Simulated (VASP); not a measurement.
Output of a VASP run:

OSZICAR:
```
...
DAV:   4    -0.228466038727E+02   -0.21082E+01   -0.20958E+01  1968   0.615E+01
DAV:   5    -0.229169207025E+02   -0.70317E-01   -0.70259E-01  2402   0.106E+01    0.136E+01
DAV:   6    -0.359606191459E+02   -0.13044E+02   -0.29398E+01  1844   0.678E+01    0.632E+00
DAV:   7    -0.381020497204E+02   -0.21414E+01   -0.82848E+00  2782   0.568E+01    0.553E+00
DAV:   8    -0.387614512228E+02   -0.65940E+00   -0.16771E+00  2128   0.356E+01    0.252E+00
DAV:   9    -0.386416694249E+02    0.11978E+00   -0.23528E-01  2276   0.628E+00    0.198E+00
DAV:  10    -0.385759204039E+02    0.65749E-01   -0.43715E-01  2750   0.116E+01    0.519E-01
DAV:  11    -0.385716217988E+02    0.42986E-02   -0.59225E-02  2404   0.477E+00    0.175E-01
DAV:  12    -0.385723402928E+02   -0.71849E-03   -0.10615E-02  2026   0.221E+00    0.142E-01
DAV:  13    -0.385722627310E+02    0.77562E-04   -0.41536E-04  2036   0.517E-01    0.914E-02
DAV:  14    -0.385720867577E+02    0.17597E-03   -0.62012E-04  2772   0.352E-01    0.279E-02
DAV:  15    -0.385721640170E+02   -0.77259E-04   -0.41576E-05  2740   0.993E-02    0.148E-02
DAV:  16    -0.385721589512E+02    0.50659E-05   -0.14336E-05  2236   0.748E-02    0.708E-03
DAV:  17    -0.385721633846E+02   -0.44335E-05   -0.63703E-06  2108   0.489E-02    0.222E-03
DAV:  18    -0.385721632593E+02    0.12534E-06   -0.48002E-07   976   0.174E-02
   1 F= -.38572163E+02 E0= -.38571343E+02  d E =-.385722E+02
       N       E                     dE             d eps       ncg     rms          rms(c)
DAV:   1    -0.397037136889E+02   -0.11316E+01   -0.21117E+01  2012   0.898E+01    0.825E+00
DAV:   2    -0.389026289380E+02    0.80108E+00   -0.88449E+00  1924   0.727E+01    0.327E+00
DAV:   3    -0.386280676723E+02    0.27456E+00   -0.22091E+00  2046   0.399E+01    0.228E+00
DAV:   4    -0.385862651716E+02    0.41803E-01   -0.10561E-01  2606   0.783E+00    0.136E+00
DAV:   5    -0.385731316601E+02    0.13134E-01   -0.43739E-02  2856   0.477E+00    0.527E-01
DAV:   6    -0.385720002651E+02    0.11314E-02   -0.12897E-02  2232   0.153E+00    0.201E-01
DAV:   7    -0.385718080892E+02    0.19218E-03   -0.34617E-03  2644   0.122E+00    0.408E-02
DAV:   8    -0.385719119068E+02   -0.10382E-03   -0.33392E-04  2250   0.257E-01    0.237E-02
DAV:   9    -0.385719117903E+02    0.11656E-06   -0.38197E-05  2724   0.141E-01    0.255E-03
DAV:  10    -0.385719126589E+02   -0.86862E-06   -0.32810E-06  1572   0.199E-02
   2 F= -.38571913E+02 E0= -.38571548E+02  d E =0.250600E-03
       N       E                     dE             d eps       ncg     rms          rms(c)
DAV:   1    -0.388882329610E+02   -0.31632E+00   -0.51778E+00  1988   0.425E+01    0.452E+00
DAV:   2    -0.387100895453E+02    0.17814E+00   -0.28617E+00  1954   0.407E+01    0.215E+00
DAV:   3    -0.385910018392E+02    0.11909E+00   -0.75188E-01  1978   0.263E+01    0.947E-01
DAV:   4    -0.385856935024E+02    0.53083E-02   -0.38701E-02  2728   0.307E+00    0.699E-01
DAV:   5    -0.385833597410E+02    0.23338E-02   -0.11138E-02  2830   0.208E+00    0.233E-01
DAV:   6    -0.385825790119E+02    0.78073E-03   -0.33988E-03  2294   0.784E-01    0.144E-01
DAV:   7    -0.385824751095E+02    0.10390E-03   -0.13919E-03  2530   0.930E-01    0.316E-02
DAV:   8    -0.385824711308E+02    0.39787E-05   -0.14579E-04  2370   0.188E-01    0.120E-02
DAV:   9    -0.385824627595E+02    0.83713E-05   -0.46979E-05  1988   0.157E-01    0.648E-03
DAV:  10    -0.385824635422E+02   -0.78271E-06   -0.42168E-06  1598   0.427E-02
   3 F= -.38582464E+02 E0= -.38581882E+02  d E =-.103003E-01
```

### OUTCAR
```
------------------------ aborting loop because EDIFF is reached ----------------------------------------
  FORCE on cell =-STRESS in cart. coord.  units (eV):
  Direction    XX          YY          ZZ          XY          YZ          ZX
  --------------------------------------------------------------------------------------
  Total        0.0082396      0.0082396      0.0082396      0.0000000      0.0000000      0.0000000
  in kB        0.2525924      0.2525924      0.2525924      0.0000000      0.0000000      0.0000000
  external PRESSURE =       0.2525924 kB  Pullay stress =       0.0000000 kB
  volume of cell :       52.26
      direct lattice vectors                 reciprocal lattice vectors
     3.738801341 -0.000000000  0.000000000     0.267465401  0.000000000  0.000000000
     0.000000000  3.738801341 -0.000000000     0.000000000  0.267465401  0.000000000
    -0.000000000  0.000000000  3.738801341    -0.000000000  0.000000000  0.267465401
 POSITION                                       TOTAL-FORCE (eV/Angst)
 -----------------------------------------------------------------------------------
     -0.00000      1.86940      1.86940         0.000000      0.000000      0.000000
      1.86940     -0.00000      1.86940        -0.000000      0.000000      0.000000
      1.86940      1.86940     -0.00000         0.000000      0.000000      0.000000
      0.00000      0.00000      0.00000        -0.000000      0.000000      0.000000
 -----------------------------------------------------------------------------------
    total drift:                               -0.000000      0.000000      0.000000
  FREE ENERGIE OF THE ION-ELECTRON SYSTEM (eV)
  ---------------------------------------------------
  free  energy   TOTEN  =       -38.5824635422 eV

  energy  without entropy=      -38.5807193231  energy(sigma->0) =      -38.58188214

 reached required accuracy - stopping structural energy minimisation
```
(Selected blocks of OUTCAR.)

### POSCAR
```
Cu3Au
1
    3.7147251490     0.0000000000    -0.0000000000
    0.0000000000     3.7147251490     0.0000000000
    0.0000000000     0.0000000000     3.7147251490
Cu Au
3 1
Direct
  0.0000000000   0.5000000000   0.5000000000
  0.5000000000   0.0000000000   0.5000000000
  0.5000000000   0.5000000000   0.0000000000
  0.0000000000   0.0000000000   0.0000000000
```

Question: Reconstruct the remaining input files.

Answer: This is not unique; one that fits is the input of the run itself, TPSS meta-GGA, plane waves, VASP's PBE PAW potentials (set 64).

**KPOINTS**
```
K-points
0
gamma
 8 8 8
0 0 0
```

INCAR:
```
! general
SYSTEM =Cu3Au
PREC   =Accurate
ENCUT  =520
LREAL  =F
LASPH  =T

! electronic loop
EDIFF  =1E-6
NELM   =100
ALGO   =Normal
LMAXMIX=6
LMIXTAU=T

! smearing
ISMEAR =1
SIGMA  =0.1

! functional
METAGGA=TPSS

! ions
IBRION =2
NSW    =60
ISIF   =3
EDIFFG =-0.02

! output
LWAVE  =F
LCHARG =F
```

POTCAR, in this order: Cu Au (PBE.64 set). Program: vasp_std.

The compound is Cu3Au in the L1_2 structure. This run relaxes it. Symmetry was kept, so distortions that lower it aren't found. The start is the result of an earlier pass.
